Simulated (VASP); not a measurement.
Na$_{2}$S (antifluorite), at 1.04 of the tabulated volume:

```
Na2S
1.0
    0.00000     3.31303     3.31303
    3.31303     0.00000     3.31303
    3.31303     3.31303     0.00000
Na S
2 1
Direct
  0.25000   0.25000   0.25000
  0.75000   0.75000   0.75000
  0.00000   0.00000   0.00000
```

The lowest empty band near Γ, direction [111], from mBJ (TB09) with spin-orbit coupling in VASP (PAW); its two spin partners are averaged. The gap over the points computed is 4.79 eV, and the next band on that side lies 4.45 eV away at the edge.

Settings: 400 eV cut-off, 7×7×7 Γ-centred mesh, Gaussian smearing of 0.050 eV, potentials Na_pv S.

```csv
distance from the edge in k (1/Å),distance in energy (meV)
0.025,5.3
0.035,10.5
0.050,21.3
0.070,41.5
```

**Question.** Fit E(1 + αE) = ħ²k²/2m* (ħ²/2m0 = 3.810 eV Å²) and predict the row at 0.095 1/Å.

**Answer.** The rows don't resolve α, so a parabola serves: the electron mass is m* = 0.449 m0, and so 76.6 meV. The run gave 75.9 meV, -0.7 meV from the fit.

Left out are points under 3 meV from the edge, since the levels carry 0.1 meV, and points farther than half the way to the next band.

The compound is Na2S in the antifluorite structure. The cell was not relaxed at this level.
